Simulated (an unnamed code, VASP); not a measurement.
# MoBr3: VASP beside the unnamed code, part 2 of 2

One calculation is typed for both programs; each brings its own data sets. How far apart do they land? Of the first pair: The structure shown is the start of the unnamed-code relaxation below; VASP solves that cell, so the two are compared at the walk's first step.

VASP 6.6.1 and the unnamed code.

So far: Set-up; the unnamed code: relaxation, PBE; VASP: single point, PBE, start cell, pair 1.

### Step 3. VASP: single point, PBE, start cell, pair 1 (continued)

Level of this step: PBE, no spin polarisation; plane waves and PAW (Mo_sv, Br) (VASP).

Numbers of over 12 decimals in the logs are rounded to 6 here.

From OUTCAR (step 3):

```text
ion  position               nearest neighbor table
   1  0.333  0.667  0.319-   8 2.65   4 2.65   7 2.65   5 2.65   6 2.65   3 2.65
   2  0.667  0.333  0.319-   7 2.65   5 2.65   8 2.65   4 2.65   6 2.65   3 2.65
   3  0.360  0.000  0.369-   2 2.65   1 2.65
   4  0.000  0.360  0.369-   1 2.65   2 2.65
   5  0.640  0.640  0.369-   2 2.65   1 2.65
   6  0.640  0.000  0.268-   1 2.65   2 2.65
   7  1.000  0.640  0.268-   2 2.65   1 2.65
   8  0.360  0.360  0.268-   1 2.65   2 2.65

  LATTYP: Found a hexagonal cell.
 ALAT       =     6.7625000000
 C/A-ratio  =     4.4154085028

 Subroutine GETGRP returns: Found 12 space group operations
 (whereof  6 operations were pure point group operations)

The static configuration has the point symmetry C_3v.
 The point group associated with its full space group is D_3d.

 Found      7 irreducible k-points:

   k-points           NKPTS =      7   k-points in BZ     NKDIM =      7   number of bands    NBANDS=     43

   dimension x,y,z NGX =    48 NGY =   48 NGZ =  196
   dimension x,y,z NGXF=    96 NGYF=   96 NGZF=  392

   ENCUT  =  400.0 eV  29.40 Ry    5.42 a.u.  11.03 11.03 48.69*2*pi/ulx,y,z

   NELECT =      70.0000    total number of electrons

 k-points in reciprocal lattice and weights: Automatic mesh
   0.00000000  0.00000000  0.00000000       0.028
   0.16666667  0.00000000  0.00000000       0.167
   0.33333333  0.00000000  0.00000000       0.167
   0.50000000  0.00000000  0.00000000       0.083
   0.16666667  0.16666667  0.00000000       0.167
   0.33333333  0.16666667  0.00000000       0.333
   0.33333333  0.33333333  0.00000000       0.056

 dipolmoment           0.000000      0.000000     -0.000001 electrons x Angstroem

 average (electrostatic) potential at core
       1 -85.7445       2 -85.7445       3 -69.8099       4 -69.8099       5 -69.8099
       6 -69.8099       7 -69.8099       8 -69.8099

 E-fermi :  -3.4223

 k-point     1 :       0.0000    0.0000    0.0000
  band No.  band energies     occupation
    ...
     32      -5.8011      2.00000
     33      -3.6352      1.99995
     34      -3.5529      1.99708
     35      -3.5529      1.99708
     36      -3.4510      1.61483
     37      -3.2537      0.00044
     38      -3.2537      0.00044
     39      -1.5405      0.00000
     40      -1.5405      0.00000
     41      -1.3947      0.00000
    ...

 k-point     2 :       0.1667    0.0000    0.0000
  band No.  band energies     occupation
    ...
     31      -5.9896      2.00000
     32      -5.8611      2.00000
     33      -3.6903      2.00000
     34      -3.5352      1.99293
     35      -3.5146      1.98033
     36      -3.3850      0.26832
     37      -3.2620      0.00066
     38      -3.2245      0.00010
     39      -1.5519      0.00000
     40      -1.5508      0.00000
    ...

 k-point     3 :       0.3333    0.0000    0.0000
  band No.  band energies     occupation
    ...
     31      -5.9410      2.00000
     32      -5.8652      2.00000
     33      -3.7884      2.00000
     34      -3.6370      1.99996
     35      -3.5026      1.96453
     36      -3.2489      0.00034
     37      -3.2302      0.00013
     38      -3.1677      0.00001
     39      -1.6581      0.00000
     40      -1.5643      0.00000
    ...

  Total       -6.8153317     -6.8153322     -5.5338945      0.0000000      0.0000000     -0.0000000
  in kB       -9.2336670     -9.2336677     -7.4975279      0.0000000      0.0000000     -0.0000000
  external PRESSURE =      -8.6549542 kB  Pullay stress =       0.0000000 kB

  energy-cutoff  :      400.00
  volume of cell :     1182.56
      direct lattice vectors                 reciprocal lattice vectors
     6.762500000  0.000000000  0.000000000     0.147874307  0.085375268  0.000000000
    -3.381250000  5.856497000  0.000000000     0.000000000  0.170750536  0.000000000
     0.000000000  0.000000000 29.859200000     0.000000000  0.000000000  0.033490515

 POSITION                                       TOTAL-FORCE (eV/Angst)
 -----------------------------------------------------------------------------------
      0.00000      3.90433      9.51480         0.000000      0.000000      0.000000
      3.38125      1.95217      9.51480         0.000000      0.000000      0.000000
      2.43450      0.00000     11.02960         0.368629      0.000000     -0.578250
     -1.21725      2.10834     11.02960        -0.184314      0.319242     -0.578250
      2.16400      3.74816     11.02960        -0.184314     -0.319242     -0.578250
      4.32800      0.00000      8.00000        -0.368629      0.000000      0.578250
      4.59850      3.74816      8.00000         0.184314     -0.319242      0.578250
      1.21725      2.10834      8.00000         0.184314      0.319242      0.578250
 -----------------------------------------------------------------------------------
    total drift:                               -0.000000     -0.000000     -0.000009

  FREE ENERGIE OF THE ION-ELECTRON SYSTEM (eV)
  ---------------------------------------------------
  free  energy   TOTEN  =       -34.1404095798 eV

  energy  without entropy=      -34.1298428378  energy(sigma->0) =      -34.13512621

 vacuum level on the upper side and lower side of the slab         1.550         1.550

 total charge
# of ion       s       p       d       tot
------------------------------------------
    1        2.218   6.103   3.738  12.060
    2        2.218   6.103   3.738  12.060
    3        1.613   3.197   0.028   4.838
    4        1.613   3.197   0.028   4.838
    5        1.613   3.197   0.028   4.838
    6        1.613   3.197   0.028   4.838
    7        1.613   3.197   0.028   4.838
    8        1.613   3.197   0.028   4.838
--------------------------------------------------
tot         14.113  31.388   7.644  53.145

[... 3 further parts left out ...]
```

### Step 4. Comparison

Known differences besides the potentials themselves: the unnamed code cuts the interaction across the vacuum, VASP repeats the sheet with a dipole correction (LDIPOL); the cutoff is 420 eV in the unnamed code and 400 eV in VASP. Total energies have different zeros and are not compared.

Forces (eV/Å; atoms numbered as in POSCAR):

| atom | unnamed code x, y, z | VASP x, y, z |
| --- | --- | --- |
| Mo1 | 0.000, 0.000, 0.000 | 0.000, 0.000, 0.000 |
| Mo2 | 0.000, 0.000, 0.000 | 0.000, 0.000, 0.000 |
| Br3 | 0.375, 0.000, -0.588 | 0.369, 0.000, -0.578 |
| Br4 | -0.187, 0.324, -0.588 | -0.184, 0.319, -0.578 |
| Br5 | -0.187, -0.324, -0.588 | -0.184, -0.319, -0.578 |
| Br6 | -0.375, 0.000, 0.588 | -0.369, 0.000, 0.578 |
| Br7 | 0.187, -0.324, 0.588 | 0.184, -0.319, 0.578 |
| Br8 | 0.187, 0.324, 0.588 | 0.184, 0.319, 0.578 |

The forces differ by 5.6 meV/Å r.m.s., which is 1.6 % of the r.m.s. force of 0.343 eV/Å (both taken over all components). Where the cell holds vacuum, a pressure given here is an average over it and none of the material.

### Step 5. The unnamed code: relaxation, PBE

This run makes the geometry at which the two programs are then compared.

The structure compared here is the end of the unnamed-code relaxation.

This is the run of step 2 again, met here at its other cell.

### Step 6. VASP: single point, PBE, relaxed cell, pair 2

The same cell, functional, mesh and smearing now go to VASP, with its own data sets.

Input file INCAR:

```
SYSTEM = MoBr3
PREC = Accurate
ENCUT = 400
EDIFF = 1E-06
NELM = 120
ISMEAR = -1
SIGMA = 0.02
LREAL = .FALSE.
ALGO = Normal
GGA = PE
NBANDS = 43
LASPH = .TRUE.
LORBIT = 11
LWAVE = .FALSE.
LCHARG = .FALSE.
ISIF = 2
LDIPOL = .TRUE.
IDIPOL = 3
DIPOL = 0.5 0.5 0.319
LVHAR = .TRUE.
GGA_COMPAT = .FALSE.
EFERMI = MIDGAP
NELMDL = -8
KPAR = 2
```

Input file POSCAR:

```
MoBr3
1.0
    6.0081286501      0.0000000000      0.0000000000
   -3.0040643250      5.2031920402      0.0000000000
    0.0000000000      0.0000000000     29.8592000016
Mo Br
2 6
Direct
    0.3333333333      0.6666666667      0.3186555567
    0.6666666667      0.3333333333      0.3186555567
    0.3224419723      0.0000000000      0.3716946409
    0.0000000000      0.3224419723      0.3716946409
    0.6775580277      0.6775580277      0.3716946409
    0.6775580277      0.0000000000      0.2656164726
    0.0000000000      0.6775580277      0.2656164726
    0.3224419723      0.3224419723      0.2656164726
```

Input file KPOINTS:

```
Automatic mesh
0
Gamma
6 6 1
0 0 0
```

PAW data sets: Mo_sv and Br (PBE family, release 64).

The run is started by

```bash
$ mpirun -np 2 vasp_std
```

The program printed:

```text
[... set-up lines as in an earlier step ...]
 entering main loop
       N       E                     dE             d eps       ncg     rms          rms(c)
DAV:   1     0.508177057686E+03    0.50818E+03   -0.26858E+04   826   0.965E+02
DAV:   2     0.457843474227E+02   -0.46239E+03   -0.45333E+03   896   0.216E+02
DAV:   3    -0.349260834367E+02   -0.80710E+02   -0.80425E+02   748   0.837E+01
DAV:   4    -0.371218633084E+02   -0.21958E+01   -0.21717E+01   732   0.159E+01
[...]
DAV:  25    -0.351102997810E+02   -0.23952E-05   -0.33571E-08   357   0.484E-04    0.192E-04
DAV:  26    -0.351103014433E+02   -0.16622E-05   -0.43098E-08   399   0.410E-04    0.851E-05
DAV:  27    -0.351103016915E+02   -0.24825E-06    0.40253E-10   361   0.199E-04
   1 F= -.35110302E+02 E0= -.35110301E+02  d E =-.176786E-05
```

From OUTCAR (step 6):

```text
  Total       -0.1808538     -0.1808538     -0.1985674     -0.0000000      0.0000000      0.0000000
  in kB       -0.3104208     -0.3104208     -0.3408248     -0.0000000      0.0000000      0.0000000
  external PRESSURE =      -0.3205555 kB  Pullay stress =       0.0000000 kB

 POSITION                                       TOTAL-FORCE (eV/Angst)
 -----------------------------------------------------------------------------------
     -0.00000      3.46879      9.51480        -0.000000      0.000000     -0.000000
      3.00406      1.73440      9.51480        -0.000000      0.000000     -0.000000
      1.93727      0.00000     11.09850        -0.010259      0.000000      0.009229
     -0.96864      1.67773     11.09850         0.005129     -0.008884      0.009229
      2.03543      3.52546     11.09850         0.005129      0.008884      0.009229
      4.07086      0.00000      7.93110         0.010259      0.000000     -0.009229
     -2.03543      3.52546      7.93110        -0.005129      0.008884     -0.009229
      0.96864      1.67773      7.93110        -0.005129     -0.008884     -0.009229
 -----------------------------------------------------------------------------------
    total drift:                                0.000000      0.000001      0.000043

  FREE ENERGIE OF THE ION-ELECTRON SYSTEM (eV)
  ---------------------------------------------------
  free  energy   TOTEN  =       -35.1103016915 eV

  energy  without entropy=      -35.1102999237  energy(sigma->0) =      -35.11030081

[... 1 part as in an earlier step ...]

[... 2 further parts left out ...]
[key lines of the parts left out:]
E-fermi :  -2.9072
```

### Step 7. Comparison

The two programs side by side:

| quantity | unnamed code | VASP | difference |
| --- | --- | --- | --- |
| gap on the k mesh (eV) | 0.432 | 0.433 | -0.001 |

The largest component of a force difference here is 13 meV/Å. A gap on the mesh is an upper bound, since the band edges may lie between its points. Where the cell holds vacuum, a pressure given here is an average over it and none of the material.

### Step 8. Summary of results

| Property | Result |
| --- | --- |
| r.m.s. force difference (single point, PBE, start cell, pair 1) | 1.6 % of the r.m.s. force |
| difference in gap on the k mesh (single point, PBE, relaxed cell, pair 2) | -0.0013 eV |
| r.m.s. force difference (single point, PBE, relaxed cell, pair 2) | 7.7 meV/Å |

What this shows: The r.m.s. force difference is 7.7 meV/Å (single point, PBE, relaxed cell, pair 2), within the 12 meV/Å picked in this series as the mark of a large difference. How closely two codes agree says nothing of how well the functional describes the real material.

[Lines on the potential files, build, host, timing and source positions are cut from VASP's logs without a mark.]

[Logs are printed without paths, hosts, clocks, repeated set-up lines and the standing remarks that a program may print on its own settings, such as how far it seeks lower states.]

[Hosts, paths, dates, database ids (printed as entryN), source tags and the programs' standing remarks are cut or masked in the printed files.]

[VASP runs that did not converge can be left out without a line of their own.]
